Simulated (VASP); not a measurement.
Level of theory: TPSS meta-GGA, VASP's PBE PAW potentials (set 64) (plane waves; VASP 6.6.1).

The input files of a VASP run:

File POSCAR:
```
Si
1
    0.0000000000     2.7790841651     2.7790841651
    2.7790841651     0.0000000000     2.7790841651
    2.7790841651     2.7790841651     0.0000000000
Si
2
Direct
  0.0000000000   0.0000000000   0.0000000000
  0.2500000000   0.2500000000   0.2500000000
```

KPOINTS:
```
Regular mesh
0
gamma
 8 8 8
```

### INCAR
```
NELM  =  100
ISMEAR  =  0   ! Gaussian
LREAL  =  F   ! projection in real space or not
EDIFF  =  1E-7   ! SCF stop (eV)
METAGGA  =  TPSS
ENCUT  =  520
LCHARG  =  F
PREC  =  Accurate
LMIXTAU  =  T
LASPH  =  T   ! aspherical one-centre terms
ALGO  =  Normal   ! blocked Davidson
ISIF  =  2   ! forces and stress, cell fixed
SIGMA  =  0.05
LWAVE  =  F
SYSTEM  =  Si
```

POTCAR, in this order: Si (PBE.64 set). Program: vasp_std.

The resulting files:

OSZICAR:
```
       N       E                     dE             d eps       ncg     rms          rms(c)
DAV:   1     0.711349923599E+00    0.71135E+00   -0.33214E+03   464   0.796E+02
DAV:   2    -0.188292721433E+02   -0.19541E+02   -0.19105E+02   704   0.117E+02
DAV:   3    -0.192552269873E+02   -0.42595E+00   -0.42595E+00   632   0.173E+01
DAV:   4    -0.192577120035E+02   -0.24850E-02   -0.24850E-02   800   0.150E+00
DAV:   5    -0.192577174062E+02   -0.54027E-05   -0.54027E-05   640   0.480E-02    0.615E+00
DAV:   6    -0.195314961877E+02   -0.27378E+00   -0.66287E+00   488   0.285E+01    0.424E+00
DAV:   7    -0.196005655919E+02   -0.69069E-01   -0.68775E-02   760   0.284E+00    0.275E+00
DAV:   8    -0.190399824565E+02    0.56058E+00   -0.21003E+00   464   0.223E+01    0.318E-01
DAV:   9    -0.195938681605E+02   -0.55389E+00   -0.12642E+00   464   0.142E+01    0.186E-01
DAV:  10    -0.195981430733E+02   -0.42749E-02   -0.28948E-02   584   0.183E+00    0.546E-02
DAV:  11    -0.196001753143E+02   -0.20322E-02   -0.19314E-03   504   0.618E-01    0.298E-02
DAV:  12    -0.196001945552E+02   -0.19241E-04   -0.19051E-03   480   0.542E-01    0.251E-02
DAV:  13    -0.196015306587E+02   -0.13361E-02   -0.11989E-03   464   0.504E-01    0.118E-02
DAV:  14    -0.196016466129E+02   -0.11595E-03   -0.43021E-05   616   0.881E-02    0.607E-03
DAV:  15    -0.196016496301E+02   -0.30172E-05   -0.28504E-07   696   0.590E-03    0.586E-03
DAV:  16    -0.196016473396E+02    0.22906E-05   -0.32057E-06   472   0.253E-02    0.537E-03
DAV:  17    -0.196016590988E+02   -0.11759E-04   -0.41030E-06   464   0.301E-02    0.160E-03
DAV:  18    -0.196016591981E+02   -0.99363E-07   -0.10548E-07   440   0.404E-03
   1 F= -.19601659E+02 E0= -.19601659E+02  d E =-.118167E-11
```

### OUTCAR
```
------------------------ aborting loop because EDIFF is reached ----------------------------------------
  FORCE on cell =-STRESS in cart. coord.  units (eV):
  Direction    XX          YY          ZZ          XY          YZ          ZX
  --------------------------------------------------------------------------------------
  Total       -1.2724689     -1.2724689     -1.2724689      0.0000000      0.0000000     -0.0000000
  in kB      -47.4922417    -47.4922417    -47.4922417      0.0000000      0.0000000     -0.0000000
  external PRESSURE =     -47.4922417 kB  Pullay stress =       0.0000000 kB
  volume of cell :       42.93
      direct lattice vectors                 reciprocal lattice vectors
     0.000000000  2.779084165  2.779084165    -0.179915386  0.179915386  0.179915386
     2.779084165  0.000000000  2.779084165     0.179915386 -0.179915386  0.179915386
     2.779084165  2.779084165  0.000000000     0.179915386  0.179915386 -0.179915386
 POSITION                                       TOTAL-FORCE (eV/Angst)
 -----------------------------------------------------------------------------------
      0.00000      0.00000      0.00000        -0.000000     -0.000000     -0.000000
      1.38954      1.38954      1.38954         0.000000      0.000000      0.000000
 -----------------------------------------------------------------------------------
    total drift:                                0.000000      0.000000      0.000000
  FREE ENERGIE OF THE ION-ELECTRON SYSTEM (eV)
  ---------------------------------------------------
  free  energy   TOTEN  =       -19.6016591981 eV

  energy  without entropy=      -19.6016591981  energy(sigma->0) =      -19.60165920
```
(Selected blocks of OUTCAR.)

File OUTCAR:
```
 val. band max:        5.1170714875   @ k =   0.0000   0.0000   0.0000

 cond. band min:       5.9248390844   @ k =   0.3750   0.3750   0.0000


 Fermi energy:         5.3336140766

 k-point     1 :       0.0000    0.0000    0.0000
  band No.  band energies     occupation
      1      -6.5497      2.00000
      2       5.1171      2.00000
      3       5.1171      2.00000
      4       5.1171      2.00000
      5       7.8112      0.00000
      6       7.8112      0.00000
      7       7.8112      0.00000
      8       8.0827      0.00000

 k-point     2 :       0.1250    0.0000    0.0000
  band No.  band energies     occupation
      1      -6.3530      2.00000
      2       3.5555      2.00000
      3       4.8520      2.00000
      4       4.8520      2.00000
      5       7.6042      0.00000
      6       8.2083      0.00000
      7       8.2083      0.00000
      8       9.5410      0.00000

 k-point     3 :       0.2500    0.0000    0.0000
  band No.  band energies     occupation
      1      -5.7807      2.00000
      2       1.3001      2.00000
      3       4.4062      2.00000
      4       4.4062      2.00000
      5       7.0994      0.00000
      6       8.7296      0.00000
      7       8.7296      0.00000
      8      11.7534      0.00000

 k-point     4 :       0.3750    0.0000    0.0000
  band No.  band energies     occupation
      1      -4.9292      2.00000
      2      -0.6437      2.00000
      3       4.0896      2.00000
      4       4.0896      2.00000
      5       6.7280      0.00000
      6       8.7274      0.00000
      7       8.7274      0.00000
      8      12.9618      0.00000

 k-point     5 :       0.5000    0.0000    0.0000
  band No.  band energies     occupation
      1      -4.3355      2.00000
      2      -1.6103      2.00000
      3       3.9803      2.00000
      4       3.9803      2.00000
      5       6.5980      0.00000
      6       8.6374      0.00000
      7       8.6374      0.00000
...
```

The compound is Si in the diamond structure. This cell is one point of a volume scan, at 1.06 of the reference volume.
